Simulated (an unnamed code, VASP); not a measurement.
# Pd (Pd(100)) in two plane-wave programs, part 2 of 2

Wanted: the spread between two codes on one cell, functional and k mesh.

VASP 6.6.1 and the unnamed code.

So far: Set-up; VASP: single point, PBE.

## (3) the unnamed code: single point, PBE

Level of this step: the unnamed code beside VASP: Kohn-Sham DFT, plane waves, PBE (unnamed code).

The unnamed code runs on its default PAW (the set named soft_2) files.

The same cell, functional, mesh and smearing now go to the unnamed code, which takes its cutoff from its data sets.

input.yaml reads:

```yaml
crystal:
  lattice:
    - [5.5718708911, 0.0, 0.0]
    - [0.0, 5.5718708911, 0.0]
    - [0.0, 0.0, 20.9098615365]
  atoms:
    - { symbol: Pd, position: [0.25, 0.25, 0.35868243] }
    - { symbol: Pd, position: [0.75, 0.25, 0.35868243] }
    - { symbol: Pd, position: [0.25, 0.75, 0.35868243] }
    - { symbol: Pd, position: [0.75, 0.75, 0.35868243] }
    - { symbol: Pd, position: [0.0, 0.0, 0.45289414] }
    - { symbol: Pd, position: [0.5, 0.0, 0.45289414] }
    - { symbol: Pd, position: [0.0, 0.5, 0.45289414] }
    - { symbol: Pd, position: [0.5, 0.5, 0.45289414] }
    - { symbol: Pd, position: [0.25, 0.25, 0.5460390419] }
    - { symbol: Pd, position: [0.75, 0.25, 0.5460390419] }
    - { symbol: Pd, position: [0.25, 0.75, 0.5460390419] }
    - { symbol: Pd, position: [0.75, 0.75, 0.5460390419] }
    - { symbol: Pd, position: [0.0, 0.0, 0.6384658599] }
    - { symbol: Pd, position: [0.5, 0.0, 0.6384658599] }
    - { symbol: Pd, position: [0.0, 0.5, 0.6384658599] }
    - { symbol: Pd, position: [0.5, 0.5, 0.6384658599] }
hamiltonian:
  xc: pbe
  pseudopotentials: { kind: paw }
kpoints:
  mp_grid: { grid: [4, 4, 1] }
scf:
  occupations: { method: methfessel_paxton, width: 0.15 }
  n_extra_bands: 8
efield:
  axis: 3
  dipole_correction: true
  ramp_width: 0.04
output:
  forces: true
  eigenvalues: true
```

On the command line:

```sh
$ dft run input.yaml --threads 4 --pin off --max-ram 9216MiB --backend cpu --events-out ev --progress --plain --runs-dir out
```

Numbers of over 12 decimals in the logs are rounded to 6 here.

What it wrote:

```text
scf.n_extra_bands = 8 over 144 filled bands (N_el = 288.0): the run solves 152 bands
Engine: dft, aarch64-unknown-linux-gnu
Pseudopotentials: kind: paw
Pseudopotential: Pd, paw, valence charge 18, recommended cutoff 420 eV (normal), Pd.paw
Functional definition: PBE
  parameter kappa = 0.804
  parameter beta = 0.066725
  exchange = pbe_x(kappa = kappa, mu = beta*pi^2/3)
  correlation = pbe_c(beta = beta)
Crystal: 16 atoms, lattice volume = 649.162 Å³
Basis set: ecut = 420 eV, 12729 PW (Γ), exchange–correlation on 80×80×288 points (8 copies of the dense FFT grid, shifted against one another)
Bands: 152, of which v1, the nominal top of the filled ones, is band 144 counted from 1 (143 counted from 0)
Symmetry: 32 space group operations
Space group: P4mm (ITA 99), of the structure as read, at distance tolerance 8.7e-5 Å
k-points: 6 of 16
Non-local potential: Pd, projectors of the file, l = 0: 2, l = 1: 2, l = 2: 2, l = 3: 1
PAW form: soft (Blöchl's): semilocal exchange-correlation on the pseudo side does not see the compensation charge
PAW one-centre angular grid: Pd, 590 points (default); XC on 64 Gauss nodes
Initial density: superposition of atomic densities (neutral atoms: chi_scale 0, normalization atom), corrected by the library's trained network
Initial wavefunctions: pseudopotential atomic-orbital guess
Functional: x = pbe(κ = 0.804, μ = 0.219515), c = pbe(β = 0.066725)
SCF iter   1: F=—  HF=-111559.650075 eV  |F-HF|=—  |Δ(HF+E_count)|=         —  Δρ=9.48e-3  dr2=3.32e0  ethr=1.77e-3  p=0.001 e·Å  D=2.19e-4 V/Å  ΔV_dip=-0.00 eV  dr2_dipole=2.69e-2  V_vac-E_F(+/−)=4.82/4.82 eV  ⟨swp⟩=6.7  Hψ=3460  notcnv=0
efield: sawtooth ramp at fractional position 0.9786 (placed from the atoms, in the widest stretch of the axis that holds none; the zero of the levels goes with the place), width 0.0400; the density the first Hamiltonian is built on has a dipole p = 0.001 e·Å; the dipole correction subtracts the counter field D = 2.19e-4 V/Å, which shifts the + side's vacuum level by -0.00 eV against the − side's; the planar-averaged density in the ramp window peaks in size at 2.6e-5 e/Å³
preconditioner: auto → LDOS  [metal: Δε(μ)=0.045 eV  Ē_g=2.965 eV  σ=0.150 eV  W_gap=0.25  n_scr=130 (ndim 8)  ℏωp=18.4 eV  f_vac=0.568  D(μ)=45.53/eV (n_scr^D=482)  β→1.0]
SCF iter   2: F=—  HF=-111559.578267 eV  |F-HF|=—  |Δ(HF+E_count)|=   7.18e-2  S|Δr|=    0.00e0  Δρ=8.16e-3  dr2=7.51e-1  ethr=1.15e-3  p=-0.001 e·Å  D=-1.68e-4 V/Å  ΔV_dip=0.00 eV  dr2_dipole=1.78e-3  V_vac-E_F(+/−)=5.09/5.08 eV  ⟨swp⟩=1.8  Hψ=1166  notcnv=0  defer=1
SCF iter   3: F=—  HF=-111559.551305 eV  |F-HF|=—  |Δ(HF+E_count)|=   2.70e-2  S|Δr|=    0.00e0  Δρ=3.36e-3  dr2=5.24e-1  ethr=2.61e-4  p=0.000 e·Å  D=6.60e-5 V/Å  ΔV_dip=-0.00 eV  dr2_dipole=7.62e-4  V_vac-E_F(+/−)=5.04/5.05 eV  ⟨swp⟩=2.0  Hψ=1347  notcnv=0  defer=1
SCF iter   4: F=—  HF=-111559.531850 eV  |F-HF|=—  |Δ(HF+E_count)|=   1.95e-2  S|Δr|=    0.00e0  Δρ=1.65e-3  dr2=2.83e-2  ethr=1.82e-4  p=0.001 e·Å  D=1.66e-4 V/Å  ΔV_dip=-0.00 eV  dr2_dipole=1.02e-3  V_vac-E_F(+/−)=5.15/5.15 eV  ⟨swp⟩=1.8  Hψ=987  notcnv=0  defer=1
SCF iter   5: F=—  HF=-111559.533169 eV  |F-HF|=—  |Δ(HF+E_count)|=   1.32e-3  S|Δr|=    0.00e0  Δρ=6.38e-4  dr2=6.12e-3  ethr=9.83e-6  p=0.001 e·Å  D=2.08e-4 V/Å  ΔV_dip=-0.00 eV  dr2_dipole=8.93e-4  V_vac-E_F(+/−)=5.16/5.16 eV  ⟨swp⟩=2.0  Hψ=1266  notcnv=0  defer=1
SCF iter   6: F=—  HF=-111559.533696 eV  |F-HF|=—  |Δ(HF+E_count)|=   5.27e-4  S|Δr|=    0.00e0  Δρ=1.81e-4  dr2=8.31e-4  ethr=2.12e-6  p=0.001 e·Å  D=2.44e-4 V/Å  ΔV_dip=-0.01 eV  dr2_dipole=2.31e-4  V_vac-E_F(+/−)=5.15/5.16 eV  ⟨swp⟩=2.2  Hψ=1232  notcnv=0
SCF iter   7: F=—  HF=-111559.533719 eV  |F-HF|=—  |Δ(HF+E_count)|=   2.34e-5  S|Δr|=    0.00e0  Δρ=8.25e-5  dr2=9.80e-5  ethr=2.89e-7  p=0.001 e·Å  D=2.09e-4 V/Å  ΔV_dip=-0.00 eV  dr2_dipole=1.90e-5  V_vac-E_F(+/−)=5.14/5.15 eV  ⟨swp⟩=1.8  Hψ=1142  notcnv=0
SCF iter   8: F=—  HF=-111559.533902 eV  |F-HF|=—  |Δ(HF+E_count)|=   1.83e-4  S|Δr|=    0.00e0  Δρ=2.89e-5  dr2=1.72e-5  ethr=3.40e-8  p=0.001 e·Å  D=2.03e-4 V/Å  ΔV_dip=-0.00 eV  dr2_dipole=3.24e-7  V_vac-E_F(+/−)=5.14/5.15 eV  ⟨swp⟩=2.0  Hψ=1362  notcnv=0
SCF iter   9: F=—  HF=-111559.533902 eV  |F-HF|=—  |Δ(HF+E_count)|=   6.07e-7  S|Δr|=    0.00e0  Δρ=2.35e-5  dr2=6.02e-6  ethr=5.96e-9  p=0.001 e·Å  D=1.90e-4 V/Å  ΔV_dip=-0.00 eV  dr2_dipole=1.19e-9  V_vac-E_F(+/−)=5.14/5.14 eV  ⟨swp⟩=2.0  Hψ=1352  notcnv=0
SCF iter  10: F=—  HF=-111559.533903 eV  |F-HF|=—  |Δ(HF+E_count)|=   5.62e-7  S|Δr|=    0.00e0  Δρ=1.47e-5  dr2=4.47e-6  ethr=2.09e-9  p=0.001 e·Å  D=1.86e-4 V/Å  ΔV_dip=-0.00 eV  dr2_dipole=1.24e-7  V_vac-E_F(+/−)=5.14/5.14 eV  ⟨swp⟩=2.2  Hψ=1263  notcnv=0
SCF iter  11: F=—  HF=-111559.533903 eV  |F-HF|=—  |Δ(HF+E_count)|=   4.47e-7  S|Δr|=    0.00e0  Δρ=9.32e-6  dr2=1.20e-6  ethr=1.55e-9  p=0.001 e·Å  D=1.79e-4 V/Å  ΔV_dip=-0.00 eV  dr2_dipole=1.39e-10  V_vac-E_F(+/−)=5.14/5.14 eV  ⟨swp⟩=1.2  Hψ=913  notcnv=0
SCF iter  12: F=—  HF=-111559.533904 eV  |F-HF|=—  |Δ(HF+E_count)|=   3.08e-7  S|Δr|=    0.00e0  Δρ=4.70e-6  dr2=3.22e-7  ethr=4.18e-10  p=0.001 e·Å  D=1.76e-4 V/Å  ΔV_dip=-0.00 eV  dr2_dipole=2.71e-12  V_vac-E_F(+/−)=5.14/5.14 eV  ⟨swp⟩=2.0  Hψ=1141  notcnv=0
SCF iter  13: F=-111559.533904 eV  HF=-111559.533904 eV  |F-HF|=3.06e-8  |Δ(HF+E_count)|=   1.63e-7  S|Δr|=    0.00e0  Δρ=1.80e-6  dr2=4.48e-8  ethr=3.47e-11  p=0.001 e·Å  D=1.74e-4 V/Å  ΔV_dip=-0.00 eV  dr2_dipole=4.46e-9  V_vac-E_F(+/−)=5.14/5.14 eV  ⟨swp⟩=5.8  Hψ=3327  notcnv=0
SCF 1 converged in 13 iterations: F = -111559.533904 eV  dr2 = 4.48e-8
  greatest PAW one-centre occupation: 0.999 electrons in one spin orbital (limit 2), on the Pd atom at site 15 (counted from 0), in its partial waves of l = 0
SCF converged after 13 iterations
Stability not checked: this state was not tested for a lower state beside it, because cold or Methfessel-Paxton smearing, or corrected tetrahedra, fill the levels in a way that the test cannot read (fill_not_monotonic; see scf.lower_state_search)
Free energy (F): -111559.533904 eV
Harris-Foulkes:  -111559.533904 eV  (|F-HF|=3.06e-8)
Internal energy: -111559.457141 eV  (E = F + TS)
E sigma→0 (E₀):  -111559.514713 eV
Entropy (-TS):   -0.076763 eV (-4.798 meV/atom)
Fermi energy:    3.925361 eV
Step filling:    the computed levels leave a gap of 0.0000 eV = 0.0 smearing widths at the electron count; against every level under it full and every level over it empty, smearing changes F+E_penalty+E_count by -45.055 meV and its σ→0 estimate by -25.864 meV
Dipole field:    D = 0.000125 V/Å  (p = 0.000447 e·Å, saw-weighted, corrected)
Work function:   Φ+ = 5.1390 eV   Φ− = 5.1416 eV
Levels:          The Fermi level and band energies are counted from a zero that moves with the ramp; work functions are not
--- Per-component energies (eV) ---
  E_band       = -6656.310554
  E_kinetic    = 8208.547308
  E_local      = -368298.991128  (includes V_loc(G=0)·N_el)
  E_nonlocal   = 3483.392320
  E_hartree    = 179298.387335
  E_xc         = -2685.406594
  E_vxc        = -3367.036671  (∫ρ·V_xc dr)
  E_paw        = -60009.103665  (= ΣΔE_a)
  E_vpaw       = -5279.000195  (= ΣTr[D̂ρ^β])
  E_aug_tail   = 0.003367  (compensation charges beyond the density's cutoff)
  E_efield     = 0.000000  (sawtooth field / dipole correction)
  E_vefield    = -0.000335  (∫n·V_field dr)
  E_ewald      = 128443.713917
  E_smearing   = -0.076763  (= −TS)
  E_closure    = 0.000000  (closes the sum)
  Σ components = -111559.533904   (vs F -111559.533904, Δ=0.00e0)
--- Forces (eV/Å), atoms counted from 1 ---
  atom   1  Pd    -0.00000000     0.00000000     0.14348357
  atom   2  Pd    -0.00000000     0.00000000     0.14348357
  atom   3  Pd    -0.00000000    -0.00000000     0.14348357
  atom   4  Pd    -0.00000000    -0.00000000     0.14348357
  atom   5  Pd    -0.00000000     0.00000000    -0.18189323
  atom   6  Pd    -0.00000000    -0.00000000    -0.18189323
  atom   7  Pd    -0.00000000     0.00000000    -0.18189323
  atom   8  Pd    -0.00000000    -0.00000000    -0.18189323
  atom   9  Pd    -0.00000000     0.00000000     0.01023264
  atom  10  Pd    -0.00000000    -0.00000000     0.01023264
  atom  11  Pd    -0.00000000     0.00000000     0.01023264
  atom  12  Pd    -0.00000000     0.00000000     0.01023264
  atom  13  Pd     0.00000000    -0.00000000     0.02819182
  atom  14  Pd     0.00000000    -0.00000000     0.02819182
  atom  15  Pd     0.00000000     0.00000000     0.02819182
  atom  16  Pd     0.00000000    -0.00000000     0.02819182
  max |Σ_I F_I| component: 5.92e-5 eV/Å
--- Band table (eV; the first three rows and the last of 6) ---
  k-point 0: bands = [... 140 lower, 3.9262, 4.0344, 4.0344, 4.1656, 4.1883, 4.4989, 4.5391, 5.1750, ... 4 higher]
  k-point 1: bands = [... 140 lower, 3.8311, 3.8503, 3.8602, 3.9070, 3.9191, 4.0795, 4.0977, 4.1509, ... 4 higher]
  k-point 2: bands = [... 140 lower, 3.9077, 3.9077, 3.9592, 3.9592, 3.9595, 3.9595, 3.9805, 3.9805, ... 4 higher]
  k-point 5: bands = [... 140 lower, 3.4684, 3.4684, 3.4684, 3.4684, 3.9604, 3.9604, 3.9604, 3.9604, ... 4 higher]
```

Wall time 13 s (4 threads of Arm Neoverse V2, shared host); peak memory 1.9 GiB; 49 s of CPU time.

## (4) Comparison

Known differences besides the PAW data sets themselves: the data sets hold 288 valence electrons in the unnamed code (default PAW (the set named soft_2) files) and 160 in VASP; the cutoff is 420 eV in the unnamed code and 440 eV in VASP (PREC = Normal, projectors in real space). Total energies have different zeros and are not compared.

Both answers:

```
                                   quantity  unnamed  VASP  difference
 work function, lower of the two faces (eV)    5.14  5.14        0.00
work function, higher of the two faces (eV)    5.14  5.14        0.00
```

Forces on 10 of the 16 atoms, picked by the larger force of the two programs (eV/Å; atoms numbered as in POSCAR):

```
atom       unnamed x, y, z          VASP x, y, z
 Pd1   0.000, 0.000, 0.143   0.000, 0.000, 0.160
 Pd2   0.000, 0.000, 0.143   0.000, 0.000, 0.160
 Pd3   0.000, 0.000, 0.143   0.000, 0.000, 0.160
 Pd4   0.000, 0.000, 0.143   0.000, 0.000, 0.160
 Pd5  0.000, 0.000, -0.182  0.000, 0.000, -0.173
 Pd6  0.000, 0.000, -0.182  0.000, 0.000, -0.173
 Pd7  0.000, 0.000, -0.182  0.000, 0.000, -0.173
 Pd8  0.000, 0.000, -0.182  0.000, 0.000, -0.173
Pd15   0.000, 0.000, 0.028   0.000, 0.000, 0.012
Pd16   0.000, 0.000, 0.028   0.000, 0.000, 0.012
```

The forces differ by 7.7 meV/Å r.m.s., which is 11.3 % of the r.m.s. force of 0.07 eV/Å (both taken over all components, held atoms included).

## (5) Summary of results

```json
{"r.m.s. force difference (single point, PBE)": "7.7 meV/Å"}
```

What this shows: The r.m.s. force difference is 7.7 meV/Å (single point, PBE), within the 12 meV/Å picked in this series as the mark of a large difference. Differences of this kind measure data sets and numerical settings, not the functional's error against experiment.

[Lines on the potential files, build, host, timing and source positions are cut from VASP's logs without a mark.]

[Logs are printed without paths, hosts, clocks, repeated set-up lines and the standing remarks that a program may print on its own settings, such as how far it seeks lower states.]

[Hosts, paths, dates, database ids (printed as entryN), source tags and the programs' standing remarks are cut or masked in the printed files.]
